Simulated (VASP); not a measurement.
# K2H4Pt (Immm) in VASP: single point with PBEsol

Aim: the single point of K2H4Pt with PBEsol.

Everything below comes from runs of VASP 6.6.1. Logs are shortened: lines on timing, memory, paths and dates and some standing lists are left out, and cuts for length are marked.

### Step 1. The cell of the first run

The structure is orthorhombic, space group Immm (No. 71). The conventional cell has a = 2.860 Å, b = 3.595 Å, c = 19.591 Å, α = 90.00°, β = 90.00°, γ = 90.00°. Within 3.3 Å of K (site symmetry mm2) lie 7 H at 2.40 to 3.28 Å and 2 K at 2.86 Å. H (site symmetry mm2) has 5 K at 2.40 to 2.69 Å and 6 H at 2.86 to 3.04 Å within 3.2 Å. Within 1.2 Å of H (site symmetry mm2) lie 1 H at 0.92 Å. Within 3.1 Å of Pt (site symmetry mmm) lie 8 H at 2.34 Å and 2 Pt at 2.86 Å.

### Step 2. Single point, PBEsol

File INCAR:

```
SYSTEM = K2H4Pt
  PREC = Accurate
  ENCUT = 500
  EDIFF = 1E-6
  ISMEAR = -1
  SIGMA = 0.03
  LREAL = .FALSE.
  LASPH = .TRUE.
  NELM = 120
  ALGO = Normal
  ISIF = 2
  LWAVE = .FALSE.
  LCHARG = .FALSE.
  GGA = PS
  NBANDS = 25
  GGA_COMPAT = .FALSE.
```

File KPOINTS:

```
Automatic mesh
0
G
  8 8 8
  0 0 0
```

File POSCAR:

```
K2H4Pt
1.0
   -1.4299922248      1.7977387903      9.7954341314
    1.4299922248     -1.7977387903      9.7954341314
    1.4299922248      1.7977387903     -9.7954341314
K H Pt
2 4 1
Direct
    0.1635403215      0.1635403215      0.0000000000
    0.8364596785      0.8364596785      0.0000000000
    0.3008644217      0.3008644217      0.0000000000
    0.6991355783      0.6991355783      0.0000000000
    0.4765475676      0.9765475676      0.5000000000
    0.5234524324      0.0234524324      0.5000000000
    0.0000000000      0.5000000000      0.5000000000
```

Potentials or basis: VASP PAW PBE potentials, release 64 (K_sv, H, Pt).

Command:

```bash
$ cat potpaw_PBE.64/K_sv/POTCAR potpaw_PBE.64/H/POTCAR potpaw_PBE.64/Pt/POTCAR > POTCAR
$ mpirun -np 1 vasp_std > vasp.out
```

OUTCAR:

```text
SYSTEM = K2H4Pt
   PREC = Accurate
   ENCUT = 500
   EDIFF = 1E-6
   ISMEAR = -1
   LREAL = .FALSE.
   LASPH = .TRUE.
   NELM = 120
   ISIF = 2
   GGA = PS

 ion  position               nearest neighbor table
   1  0.164  0.164  0.000-   7 3.51   7 3.51
   2  0.836  0.836  0.000-   7 3.51   7 3.51
   3  0.301  0.301  0.000-
   4  0.699  0.699  0.000-
   5  0.477  0.977  0.500-
   6  0.523  0.023  0.500-
   7  0.000  0.500  0.500-   1 3.51   2 3.51   1 3.51   2 3.51

  LATTYP: Found a body centered orthorhombic cell.
 ALAT       =     2.8599844496
 B/A-ratio  =     1.2571668287
 C/A-ratio  =     6.8499911828

  Lattice vectors:

 A1 = (  -1.4299922248,   1.7977387903,   9.7954341314)
 A2 = (   1.4299922248,  -1.7977387903,   9.7954341314)
 A3 = (   1.4299922248,   1.7977387903,  -9.7954341314)

Analysis of symmetry for initial positions (statically):
=====================================================================
 Subroutine PRICEL returns:
 Original cell was already a primitive cell.

 Routine SETGRP: Setting up the symmetry group for a
 body centered orthorhombic supercell.

 Subroutine GETGRP returns: Found  8 space group operations
 (whereof  8 operations were pure point group operations)
 out of a pool of  8 trial point group operations.

The static configuration has the point symmetry D_2h.

Analysis of symmetry for dynamics (positions and initial velocities):
=====================================================================
 Subroutine PRICEL returns:
 Original cell was already a primitive cell.

 Routine SETGRP: Setting up the symmetry group for a
 body centered orthorhombic supercell.

 Subroutine GETGRP returns: Found  8 space group operations
 (whereof  8 operations were pure point group operations)
 out of a pool of  8 trial point group operations.

The dynamic configuration has the point symmetry D_2h.

 Subroutine INISYM returns: Found  8 space group operations
 (whereof  8 operations are pure point group operations),
 and found     1 'primitive' translations

----------------------------------------------------------------------------------------

                                     Primitive cell

  volume of cell :     100.7265

  direct lattice vectors                    reciprocal lattice vectors
    -1.429992225  1.797738790  9.795434131     0.000000000  0.278127169  0.051044190
     1.429992225 -1.797738790  9.795434131     0.349652251  0.000000000  0.051044190
     1.429992225  1.797738790 -9.795434131     0.349652251  0.278127169  0.000000000

  length of vectors
    10.061176489 10.061176489 10.061176489     0.282772402  0.353358466  0.446778937

  position of ions in fractional coordinates (direct lattice)
     0.163540322  0.163540322  0.000000000
     0.836459678  0.836459678  0.000000000
     0.300864422  0.300864422  0.000000000
     0.699135578  0.699135578  0.000000000
     0.476547568  0.976547568  0.500000000
     0.523452432  0.023452432  0.500000000
     0.000000000  0.500000000  0.500000000

  ion indices of the primitive-cell ions
   primitive index   ion index
                 1           1
                 2           2
                 3           3
                 4           4
                 5           5
                 6           6
                 7           7

----------------------------------------------------------------------------------------

 KPOINTS: Automatic mesh

Automatic generation of k-mesh.
 Grid dimensions read from file:
 generate k-points for:    8    8    8

 Generating k-lattice:

  Cartesian coordinates                     Fractional coordinates (reciprocal lattice)
     0.000000000  0.034765896  0.006380524     0.125000000  0.000000000 -0.000000000
     0.043706531  0.000000000  0.006380524     0.000000000  0.125000000 -0.000000000
     0.043706531  0.034765896  0.000000000     0.000000000  0.000000000  0.125000000

  Length of vectors
     0.035346550  0.044169808  0.055847367

  Shift w.r.t. Gamma in fractional coordinates (k-lattice)
     0.000000000  0.000000000  0.000000000

 Subroutine IBZKPT returns following result:
 ===========================================

 Found     95 irreducible k-points:

 Following reciprocal coordinates:
            Coordinates               Weight
  0.000000  0.000000  0.000000      1.000000
  0.125000  0.000000 -0.000000      4.000000
  0.250000  0.000000 -0.000000      4.000000
  0.375000  0.000000 -0.000000      4.000000
  0.500000  0.000000 -0.000000      2.000000
  0.000000  0.125000 -0.000000      4.000000
[... 16 lines left out ...]
  0.125000  0.375000 -0.000000      8.000000
  0.250000  0.375000 -0.000000      8.000000
 [... further k-points ...]
   k-points           NKPTS =     95   k-points in BZ     NKDIM =     95   number of bands    NBANDS=     25
   number of dos      NEDOS =    301   number of ions     NIONS =      7
   total plane-waves  NPLWV = 512000
   dimension x,y,z NGX =    80 NGY =   80 NGZ =   80
   dimension x,y,z NGXF=   160 NGYF=  160 NGZF=  160
   ions per type =               2   4   1
   NGX,Y,Z   is equivalent  to a cutoff of  13.22, 13.22, 13.22 a.u.
   NGXF,Y,Z  is equivalent  to a cutoff of  26.44, 26.44, 26.44 a.u.
 SYSTEM =  K2H4Pt
   PREC   = accura    normal or accurate (medium, high low for compatibility)
   ISTART =      0    job   : 0-new  1-cont  2-samecut
   ICHARG =      2    charge: 1-file 2-atom 10-const
   ISPIN  =      1    spin polarized calculation?
   LNONCOLLINEAR =      F non collinear calculations
   LSORBIT =      F    spin-orbit coupling
   LASPH  =      T    aspherical Exc in radial PAW
   ENCUT  =  500.0 eV  36.75 Ry    6.06 a.u.  18.34 18.34 18.34*2*pi/ulx,y,z
   NELM   =    120;   NELMIN=  2; NELMDL= -5     # of ELM steps
   EDIFF  = 0.1E-05   stopping-criterion for ELM
   LREAL  =      F    real-space projection
   EDIFFG = 0.1E-04   stopping-criterion for IOM
   NSW    =      0    number of steps for IOM
   IBRION =     -1    ionic relax: 0-MD 1-quasi-New 2-CG
   NFREE  =      0    steps in history (QN), initial steepest desc. (CG)
   ISIF   =      2    stress and relaxation
   ISYM   =      2    0-nonsym 1-usesym 2-fastsym
   POTIM  = 0.5000    time-step for ionic-motion
   TEBEG  =    0.0;   TEEND  =   0.0 temperature during run
   PSTRESS=    0.0 pullay stress
   NELECT =      32.0000    total number of electrons
   NUPDOWN=      -1.0000    fix difference up-down
   EMIN   =  10.00;   EMAX   =-10.00  energy-range for DOS
   EFERMI =   0.00;   METHOD = LEGACY
   ISMEAR =    -1;   SIGMA  =   0.03  broadening in eV -4-tet -1-fermi 0-gaus
   EFERMI_NEDOS =   21; number of points for ismear=-14 and -15
   IALGO  =     38    algorithm
   IMIX   =      4    mixing-type and parameters
     AMIX     =   0.40;   BMIX     =  1.00
     AMIX_MAG =   1.60;   BMIX_MAG =  1.00
  volume/ion in A,a.u.               =      14.39        97.11
  Fermi-wavevector in a.u.,A,eV,Ry     =   1.117061  2.110939 16.977690  1.247825
  Thomas-Fermi vector in A             =   2.253680
   LORBIT       =      0    0 simple, 1 ext, 2 COOP (PROOUT), +10 PAW based schemes
   GGA     = PS    functional components
   LHFCALC =     F    Hartree Fock is set to
   AEXX    =    0.0000 exact exchange contribution
   IVDW    =     0    specifies the selected vdW correction
   LEPSILON=     F    determine dielectric tensor
   LRPA    =     F    only Hartree local field effects (RPA)
 non-spin polarized calculation
  energy-cutoff  :      500.00
  volume of cell :      100.73
 maximum number of plane-waves:      2601
 NGX is ok and might be reduce to    80
   NGX = 37   NGY = 37   NGZ = 37

 number of electron      31.9999999 magnetization

 Free energy of the ion-electron system (eV)
  ---------------------------------------------------
  ext. energy  EPLUGINS =         0.00000000
  ---------------------------------------------------
  free energy    TOTEN  =       -19.25644015 eV

  energy without entropy =      -19.25354225  energy(sigma->0) =      -19.25499120

 E-fermi :   1.0683     XC(G=0):  -9.0791

 val. band max:        0.9222611201   @ k =  -0.2500   0.3750  -0.0000
 cond. band min:       1.1098042978   @ k =  -0.2500   0.3750   0.1250
 fundamental gap:      0.1875431776
 Fermi energy:         1.0682741602

 k-point     1 :       0.0000    0.0000    0.0000
  band No.  band energies     occupation
      1     -28.1538      2.00000
      2     -28.1349      2.00000
      3     -11.8960      2.00000
      4     -11.6473      2.00000
      5     -11.4160      2.00000
      6     -11.3828      2.00000
[... 17 lines left out ...]
     24       8.9472      0.00000
     25       8.9656      0.00000

 k-point     2 :       0.1250    0.0000   -0.0000
  band No.  band energies     occupation
      1     -28.1463      2.00000
      2     -28.1287      2.00000
      3     -11.8769      2.00000
      4     -11.6464      2.00000
      5     -11.5069      2.00000
      6     -11.4760      2.00000
[... 17 lines left out ...]
     24       8.9083      0.00000
     25       9.4989      0.00000

 k-point     3 :       0.2500    0.0000   -0.0000
  band No.  band energies     occupation
      1     -28.1276      2.00000
      2     -28.1141      2.00000
      3     -11.8497      2.00000
      4     -11.7399      2.00000
      5     -11.6679      2.00000
      6     -11.6242      2.00000
[... 17 lines left out ...]
     24       8.7060      0.00000
     25      10.7930      0.00000

 k-point     4 :       0.3750    0.0000   -0.0000
  band No.  band energies     occupation
      1     -28.1078      2.00000
      2     -28.1004      2.00000
      3     -11.9529      2.00000
      4     -11.9403      2.00000
      5     -11.7045      2.00000
      6     -11.6337      2.00000
[... 17 lines left out ...]
     24       9.1613      0.00000
     25      10.7283      0.00000

 k-point     5 :       0.5000    0.0000   -0.0000
  band No.  band energies     occupation
      1     -28.0972      2.00000
      2     -28.0971      2.00000
      3     -12.0245      2.00000
      4     -12.0237      2.00000
      5     -11.6657      2.00000
      6     -11.6557      2.00000
[... 17 lines left out ...]
     24       9.7578      0.00000
     25      10.1190      0.00000

 k-point     6 :       0.0000    0.1250   -0.0000
  band No.  band energies     occupation
      1     -28.1007      2.00000
      2     -28.0831      2.00000
      3     -11.8318      2.00000
      4     -11.6038      2.00000
      5     -11.3707      2.00000
      6     -11.3398      2.00000
[... 17 lines left out ...]
     24       8.8987      0.00000
     25       9.1119      0.00000
[... 393 lines left out ...]
 k-point    21 :      -0.1250    0.2500   -0.0000
  band No.  band energies     occupation
      1     -27.9618      2.00000
      2     -27.9490      2.00000
      3     -11.8417      2.00000
      4     -11.8303      2.00000
      5     -11.6381      2.00000
      6     -11.4902      2.00000
[... 17 lines left out ...]
     24       8.8422      0.00000
     25       9.2264      0.00000

 k-point    22 :       0.0000    0.3750   -0.0000
  band No.  band energies     occupation
      1     -27.8295      2.00000
      2     -27.8219      2.00000
      3     -12.5730      2.00000
      4     -12.5708      2.00000
      5     -11.4827      2.00000
      6     -11.3952      2.00000
[... 17 lines left out ...]
     24       8.4474      0.00000
     25       8.4706      0.00000

 k-point    23 :       0.1250    0.3750   -0.0000
  band No.  band energies     occupation
      1     -27.8236      2.00000
      2     -27.8165      2.00000
      3     -12.5556      2.00000
      4     -12.5535      2.00000
      5     -11.4715      2.00000
      6     -11.3910      2.00000
[... 17 lines left out ...]
     24       8.4385      0.00000
     25       9.0832      0.00000

 k-point    24 :       0.2500    0.3750   -0.0000
  band No.  band energies     occupation
      1     -27.8091      2.00000
      2     -27.8037      2.00000
      3     -12.5126      2.00000
      4     -12.5109      2.00000
      5     -11.4481      2.00000
      6     -11.3904      2.00000
[... 17 lines left out ...]
     24       8.6256      0.00000
     25       8.9135      0.00000

 [... further k-points ...]

------------------------ aborting loop because EDIFF is reached ----------------------------------------

  FORCE on cell =-STRESS in cart. coord.  units (eV):
  Direction    XX          YY          ZZ          XY          YZ          ZX
  --------------------------------------------------------------------------------------
  -------------------------------------------------------------------------------------
  Total        0.0573472     -0.0056598      0.0008687     -0.0000000      0.0000000      0.0000000
  in kB        0.9121759     -0.0900267      0.0138172     -0.0000000      0.0000000      0.0000000
  external PRESSURE =       0.2786555 kB  Pullay stress =       0.0000000 kB

 VOLUME and BASIS-vectors are now :
 -----------------------------------------------------------------------------
  energy-cutoff  :      500.00
  volume of cell :      100.73
      direct lattice vectors                 reciprocal lattice vectors
    -1.429992225  1.797738790  9.795434131     0.000000000  0.278127169  0.051044190
     1.429992225 -1.797738790  9.795434131     0.349652251  0.000000000  0.051044190
     1.429992225  1.797738790 -9.795434131     0.349652251  0.278127169  0.000000000

 POSITION                                       TOTAL-FORCE (eV/Angst)
 -----------------------------------------------------------------------------------
      0.00000      0.00000      3.20390         0.000000      0.000000     -0.009246
      0.00000      0.00000     16.38697        -0.000000     -0.000000      0.009246
      0.00000      0.00000      5.89420        -0.000000     -0.000000     -0.006204
      0.00000      0.00000     13.69667         0.000000      0.000000      0.006204
      1.42999      0.00000      9.33598        -0.000000      0.000000     -0.009834
      0.00000      1.79774      0.45945        -0.000000     -0.000000      0.009834
      1.42999      0.00000      0.00000        -0.000000     -0.000000     -0.000000
 -----------------------------------------------------------------------------------
    total drift:                                0.000000     -0.000000      0.000000

  FREE ENERGIE OF THE ION-ELECTRON SYSTEM (eV)
  ---------------------------------------------------
  free  energy   TOTEN  =       -19.2564401508 eV

  energy  without entropy=      -19.2535422480  energy(sigma->0) =      -19.25499120
```

It took 45 min on 1 thread of Intel Xeon 8259CL, shared host; peak memory 1.1 GiB.

What came out:

| Item | Value |
| --- | --- |
| Free energy | -19.2564 eV |
| Pressure | 0.0 GPa |
| Largest force | 0.010 eV/Å |
| Band gap on the k mesh | zero (bands 16 and 17 overlap by 1.04 eV) |

Forces in eV/Å, atoms in the order of the input:
```
K    0.000  0.000 -0.009
K    0.000  0.000  0.009
H    0.000  0.000 -0.006
H    0.000  0.000  0.006
H    0.000  0.000 -0.010
H    0.000  0.000  0.010
Pt   0.000  0.000  0.000
```

Caveat: the PAW data sets were made with another functional, which shifts forces and pressure a little; spin-orbit coupling is left out, which moves the levels of the heavy elements.

The gap in the log of VASP goes by the Fermi energy; the results here count the filled bands.